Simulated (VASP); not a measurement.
A 71-atom supercell of GaN (wurtzite) holds O on the N site with a neighbouring Ga vacancy in charge state +1. It is relaxed twice, with the total moment held at 1 and at 3 μB. Computed with PBE GGA, VASP's PBE PAW potentials (set 64) (plane waves; VASP 6.6.1). Numerical set-up: PREC = Normal, LREAL = Auto, ISYM = 0, NELECT = 285.0, EDIFF = 1E-5, 400 eV cut-off, 1×1×1 Γ-centred mesh, Gaussian smearing of 0.050 eV, potentials Ga N O.

The cell is charged, with a uniform compensating background. The supercell is sampled at Γ alone, which is coarse: total energies, pressure and levels can be off, energies of defects by several tenths of an eV.

Q: Which spin state lies lower, and by how much?

A: The state with 3 μB lies lower, by 0.13 eV.

The cell is a supercell with a defect, built from GaN (wurtzite).
